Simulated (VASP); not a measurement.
# EuCuO2 (P1) in VASP: single point with PBE

Aim: the single point of EuCuO2 with PBE.

Everything below comes from runs of VASP 6.6.1. Logs are shortened: lines on timing, memory, paths and dates and some standing lists are left out, and cuts for length are marked.

## 1. The cell of the first run

The typed cell holds 4 atoms: a = 3.622 Å, b = 3.641 Å, c = 6.086 Å, α = 107.58°, β = 107.70°, γ = 60.17°.

## 2. Single point, PBE, collinear spin, ferrimagnetic start

INCAR reads:

```
SYSTEM = EuCuO2
PREC = Accurate ; ENCUT = 520
EDIFF = 1E-6 ; ISMEAR = -1
SIGMA = 0.1 ; LREAL = .False.
LASPH = .True. ; NELM = 150
ALGO = Normal ; ISIF = 2
LWAVE = .False. ; LCHARG = .False.
ISPIN = 2 ; MAGMOM = 1 -7 0 0
LORBIT = 11 ; LMAXMIX = 6
GGA = PE ; NBANDS = 32
```

KPOINTS reads:

```
Automatic mesh
0
Gamma
  6 6 3
  0.5 0.5 0
```

POSCAR reads:

```
EuCuO2
1.0
    1.8106630000      3.1363880000     -0.0125880000
   -1.8300150000      3.1475610000     -0.0076960000
   -0.0012170000     -2.1130060000      5.7073380000
Cu Eu O
1 1 2
Direct
    0.0294240000      0.9509280000      0.0101230000
    0.5083250000      0.5135980000      0.4796440000
    0.0339670000      0.1697740000      0.3341390000
    0.8951440000      0.9147210000      0.6998720000
```

Potentials or basis: VASP PAW PBE potentials, release 64 (Cu, Eu, O).

Launch:

```sh
> cat potpaw_PBE.64/Cu/POTCAR potpaw_PBE.64/Eu/POTCAR potpaw_PBE.64/O/POTCAR > POTCAR
> mpirun -np 1 vasp_std > vasp.out
```

OUTCAR:

```text
SYSTEM = EuCuO2
   PREC = Accurate
   ENCUT = 520
   EDIFF = 1E-6
   ISMEAR = -1
   LREAL = .False.
   LASPH = .True.
   NELM = 150
   ISIF = 2
   ISPIN = 2
   LORBIT = 11
   GGA = PE

 ion  position               nearest neighbor table
   1  0.029  0.951  0.010-   4 1.78   3 1.89
   2  0.508  0.514  0.480-   3 1.99   4 2.37   3 2.39   3 2.42   4 2.47   4 2.50
   3  0.034  0.170  0.334-   1 1.89   2 1.99   2 2.39   2 2.42
   4  0.895  0.915  0.700-   1 1.78   2 2.37   2 2.47   2 2.50

  LATTYP: Found a triclinic cell.
 ALAT       =     6.3171267397
 B/A-ratio  =     0.5763538338
 C/A-ratio  =     1.1228208590
 COS(alpha) =     0.0001980095
 COS(beta)  =     0.2961239401
 COS(gamma) =     0.8675545823

  Lattice vectors:

 A1 = (   5.4706930000,  -3.1587340000,   0.0028040000)
 A2 = (   1.8300150000,  -3.1475610000,   0.0076960000)
 A3 = (   3.6418950000,   2.1018330000,  -5.7122300000)

Analysis of symmetry for initial positions (statically):
=====================================================================
 Subroutine PRICEL returns:
 Original cell was already a primitive cell.

 Routine SETGRP: Setting up the symmetry group for a
 triclinic supercell.

 Subroutine GETGRP returns: Found  1 space group operations
 (whereof  1 operations were pure point group operations)
 out of a pool of  2 trial point group operations.

The static configuration has the point symmetry C_1 .

Analysis of symmetry for dynamics (positions and initial velocities):
=====================================================================
 Subroutine PRICEL returns:
 Original cell was already a primitive cell.

 Routine SETGRP: Setting up the symmetry group for a
 triclinic supercell.

 Subroutine GETGRP returns: Found  1 space group operations
 (whereof  1 operations were pure point group operations)
 out of a pool of  2 trial point group operations.

The dynamic configuration has the point symmetry C_1 .

Analysis of structural, dynamic, and magnetic symmetry:
=====================================================================
 Subroutine PRICEL returns:
 Original cell was already a primitive cell.

 Routine SETGRP: Setting up the symmetry group for a
 triclinic supercell.

 Subroutine GETGRP returns: Found  1 space group operations
 (whereof  1 operations were pure point group operations)
 out of a pool of  2 trial point group operations.

The overall configuration has the point symmetry C_1 .

 Subroutine INISYM returns: Found  1 space group operations
 (whereof  1 operations are pure point group operations),
 and found     1 'primitive' translations

----------------------------------------------------------------------------------------

                                     Primitive cell

  volume of cell :      65.2070

  direct lattice vectors                    reciprocal lattice vectors
     1.810663000  3.136388000 -0.012588000     0.275245441  0.160174852  0.059359617
    -1.830015000  3.147561000 -0.007696000    -0.274108985  0.158480662  0.058615242
    -0.001217000 -2.113006000  5.707338000     0.000237457  0.000566980  0.175422994

  length of vectors
     3.621545063  3.640900215  6.085926625     0.323943822  0.322005593  0.175424071

  position of ions in fractional coordinates (direct lattice)
     0.029424000  0.950928000  0.010123000
     0.508325000  0.513598000  0.479644000
     0.033967000  0.169774000  0.334139000
     0.895144000  0.914721000  0.699872000

  ion indices of the primitive-cell ions
   primitive index   ion index
                 1           1
                 2           2
                 3           3
                 4           4

----------------------------------------------------------------------------------------

 KPOINTS: Automatic mesh

Automatic generation of k-mesh.
 Grid dimensions read from file:
 generate k-points for:    6    6    3

 Generating k-lattice:

  Cartesian coordinates                     Fractional coordinates (reciprocal lattice)
     0.045874240  0.026695809  0.009893269     0.166666667 -0.000000000  0.000000000
    -0.045684831  0.026413444  0.009769207     0.000000000  0.166666667  0.000000000
     0.000079152  0.000188993  0.058474331     0.000000000  0.000000000  0.333333333

  Length of vectors
     0.053990637  0.053667599  0.058474690

  Shift w.r.t. Gamma in fractional coordinates (k-lattice)
     0.500000000  0.500000000  0.000000000

 Subroutine IBZKPT returns following result:
 ===========================================

 Found     54 irreducible k-points:

 Following reciprocal coordinates:
            Coordinates               Weight
  0.083333  0.083333  0.000000      2.000000
  0.250000  0.083333  0.000000      2.000000
  0.416667  0.083333  0.000000      2.000000
 -0.416667  0.083333  0.000000      2.000000
 -0.250000  0.083333 -0.000000      2.000000
 -0.083333  0.083333 -0.000000      2.000000
[... 16 lines left out ...]
 -0.250000  0.083333  0.333333      2.000000
 -0.083333  0.083333  0.333333      2.000000
 [... further k-points ...]
   k-points           NKPTS =     54   k-points in BZ     NKDIM =     54   number of bands    NBANDS=     32
   number of dos      NEDOS =    301   number of ions     NIONS =      4
   total plane-waves  NPLWV =  37632
   dimension x,y,z NGX =    28 NGY =   28 NGZ =   48
   dimension x,y,z NGXF=    56 NGYF=   56 NGZF=   96
   ions per type =               1   1   2
   NGX,Y,Z   is equivalent  to a cutoff of  12.85, 12.78, 13.11 a.u.
   NGXF,Y,Z  is equivalent  to a cutoff of  25.71, 25.57, 26.22 a.u.
 SYSTEM =  EuCuO2
   PREC   = accura    normal or accurate (medium, high low for compatibility)
   ISTART =      0    job   : 0-new  1-cont  2-samecut
   ICHARG =      2    charge: 1-file 2-atom 10-const
   ISPIN  =      2    spin polarized calculation?
   LNONCOLLINEAR =      F non collinear calculations
   LSORBIT =      F    spin-orbit coupling
   LASPH  =      T    aspherical Exc in radial PAW
   ENCUT  =  520.0 eV  38.22 Ry    6.18 a.u.   6.73  6.77 11.32*2*pi/ulx,y,z
   NELM   =    150;   NELMIN=  2; NELMDL= -5     # of ELM steps
   EDIFF  = 0.1E-05   stopping-criterion for ELM
   LREAL  =      F    real-space projection
[... 7 lines left out ...]
   TEBEG  =    0.0;   TEEND  =   0.0 temperature during run
   PSTRESS=    0.0 pullay stress
   NELECT =      40.0000    total number of electrons
   NUPDOWN=      -1.0000    fix difference up-down
   EMIN   =  10.00;   EMAX   =-10.00  energy-range for DOS
   EFERMI =   0.00;   METHOD = LEGACY
   ISMEAR =    -1;   SIGMA  =   0.10  broadening in eV -4-tet -1-fermi 0-gaus
   EFERMI_NEDOS =   21; number of points for ismear=-14 and -15
   IALGO  =     38    algorithm
   IMIX   =      4    mixing-type and parameters
     AMIX     =   0.40;   BMIX     =  1.00
     AMIX_MAG =   1.60;   BMIX_MAG =  1.00
  volume/ion in A,a.u.               =      16.30       110.01
  Fermi-wavevector in a.u.,A,eV,Ry     =   1.391009  2.628627 26.326010  1.934907
  Thomas-Fermi vector in A             =   2.514890
   LORBIT       =     11    0 simple, 1 ext, 2 COOP (PROOUT), +10 PAW based schemes
   GGA     = PE    functional components
   LHFCALC =     F    Hartree Fock is set to
   AEXX    =    0.0000 exact exchange contribution
   IVDW    =     0    specifies the selected vdW correction
   LEPSILON=     F    determine dielectric tensor
   LRPA    =     F    only Hartree local field effects (RPA)
 spin polarized calculation
  energy-cutoff  :      520.00
  volume of cell :       65.21
 maximum number of plane-waves:      1769
   NGX = 13   NGY = 13   NGZ = 23

 number of electron      40.0000001 magnetization      -6.0002087

 Free energy of the ion-electron system (eV)
  ---------------------------------------------------
  ext. energy  EPLUGINS =         0.00000000
  ---------------------------------------------------
  free energy    TOTEN  =       -32.48256451 eV

  energy without entropy =      -32.35506189  energy(sigma->0) =      -32.41881320

 E-fermi :   2.4527     XC(G=0): -10.0587

 val. band max:        2.4319721007   @ k =  -0.4167   0.2500   0.3333
 cond. band min:       2.4577001573   @ k =   0.0833  -0.0833   0.3333
 fundamental gap:      0.0257280566
 Fermi energy:         2.4527056534

 spin component 1

 k-point     1 :       0.0833    0.0833    0.0000
  band No.  band energies     occupation
      1     -35.5423      1.00000
      2     -17.2689      1.00000
      3     -15.8079      1.00000
      4     -14.6545      1.00000
      5     -14.1565      1.00000
      6     -13.0024      1.00000
[... 24 lines left out ...]
     31      11.9868      0.00000
     32      13.4527      0.00000
[... 774 lines left out ...]
      2     -17.4313      1.00000
      3     -15.9269      1.00000
      4     -14.6265      1.00000
      5     -13.8806      1.00000
      6     -13.1185      1.00000
[... 24 lines left out ...]
     31      12.0945      0.00000
     32      13.2804      0.00000

 [... further k-points ...]

 spin component 2

 k-point     1 :       0.0833    0.0833    0.0000
  band No.  band energies     occupation
      1     -38.3101      1.00000
      2     -18.1744      1.00000
      3     -17.0065      1.00000
      4     -16.5971      1.00000
      5     -15.0198      1.00000
      6     -13.8040      1.00000
[... 24 lines left out ...]
     31      11.3110      0.00000
     32      12.8845      0.00000
[... 774 lines left out ...]
      2     -18.3043      1.00000
      3     -17.1643      1.00000
      4     -16.6019      1.00000
      5     -14.5852      1.00000
      6     -14.0159      1.00000
[... 24 lines left out ...]
     31      11.5347      0.00000
     32      13.0697      0.00000

 [... further k-points ...]

------------------------ aborting loop because EDIFF is reached ----------------------------------------

  FORCE on cell =-STRESS in cart. coord.  units (eV):
  Direction    XX          YY          ZZ          XY          YZ          ZX
  --------------------------------------------------------------------------------------
  -------------------------------------------------------------------------------------
  Total        4.2843332      2.0725549      0.8299577      2.1119736     -1.2592342     -2.0959076
  in kB      105.2687631     50.9239784     20.3925820     51.8925209    -30.9401765    -51.4977700
  external PRESSURE =      58.8617745 kB  Pullay stress =       0.0000000 kB

 VOLUME and BASIS-vectors are now :
 -----------------------------------------------------------------------------
  energy-cutoff  :      520.00
  volume of cell :       65.21
      direct lattice vectors                 reciprocal lattice vectors
     1.810663000  3.136388000 -0.012588000     0.275245441  0.160174852  0.059359617
    -1.830015000  3.147561000 -0.007696000    -0.274108985  0.158480662  0.058615242
    -0.001217000 -2.113006000  5.707338000     0.000237457  0.000566980  0.175422994

 POSITION                                       TOTAL-FORCE (eV/Angst)
 -----------------------------------------------------------------------------------
     -1.68695      3.06400      0.05009        -0.818563      0.214283      0.569781
     -0.02007      2.19739      2.72714        -2.570179     -1.784038      2.726139
     -0.24959     -0.06513      1.90531         3.264889      1.531303     -2.548814
     -0.05400      4.20783      3.97610         0.123853      0.038452     -0.747107
 -----------------------------------------------------------------------------------
    total drift:                                0.000431      0.000396     -0.001316

  FREE ENERGIE OF THE ION-ELECTRON SYSTEM (eV)
  ---------------------------------------------------
  free  energy   TOTEN  =       -32.4825645116 eV

  energy  without entropy=      -32.3550618872  energy(sigma->0) =      -32.41881320

 total charge

# of ion       s       p       d       f       tot
--------------------------------------------------
    1        0.444   0.323   9.196   0.000   9.962
    2        2.048   5.778   0.591   6.335  14.752
    3        1.573   3.495   0.000   0.000   5.069
    4        1.558   3.431   0.000   0.000   4.989
--------------------------------------------------
tot          5.623  13.027   9.787   6.335  34.772

 magnetization (x)

# of ion       s       p       d       f       tot
--------------------------------------------------
    1        0.001  -0.002   0.093   0.000   0.093
    2        0.010   0.106  -0.069  -6.119  -6.071
    3        0.004   0.077   0.000   0.000   0.081
    4        0.003   0.101   0.000   0.000   0.104
--------------------------------------------------
tot          0.019   0.282   0.024  -6.119  -5.793
```

Run time: 7.7 min. Hardware: 1 thread of Intel Xeon 6975P-C (Granite Rapids), shared host; peak memory 0.35 GiB.

Results:

```yaml
Free_energy: -32.4826 eV
Pressure: 5.9 GPa
Largest_force: 4.416 eV/Å
Band_gap_on_the_k_mesh: zero (filled and empty bands overlap)
Net_moment: -6.00 μB per cell
Site_moments: Cu +0.09; Eu -6.07; O +0.08, +0.10 μB
Valence_electrons_inside_the_program's_atomic_spheres: Cu 9.96; Eu 14.75; O 5.07, 4.99
```

Forces in eV/Å, atoms in the order of the input:
```
Cu  -0.819  0.214  0.570
Eu  -2.570 -1.784  2.726
O    3.265  1.531 -2.549
O    0.124  0.038 -0.747
```

Levels at points of the mesh, in eV from the Fermi level:
Spin up:
| k point | band 15 | band 16 | band 17 | band 18 | band 19 | band 20 |
| --- | --- | --- | --- | --- | --- | --- |
| (0.08, 0.08, 0.00) | -1.75 | -1.19 | -1.08 | 2.13 | 3.87 | 3.92 |
Spin down:
```
           k point  band 19  band 20  band 21  band 22  band 23  band 24  band 25  band 26  band 27  band 28
(0.08, 0.08, 0.00)    -0.62    -0.55    -0.49    -0.15    -0.02     0.17     2.12     4.79     5.35     6.02
```

Caveat: the k points lie up to 0.37 Å⁻¹ apart; spin-orbit coupling is left out, which moves the levels of the heavy elements; semilocal functionals describe open f shells poorly, which spoils levels, moments and volumes; forces of over 1 eV/Å act on the atoms, so gaps and moduli don't describe the material at rest.

The gap in the log of VASP goes by the Fermi energy; the results here count the filled bands.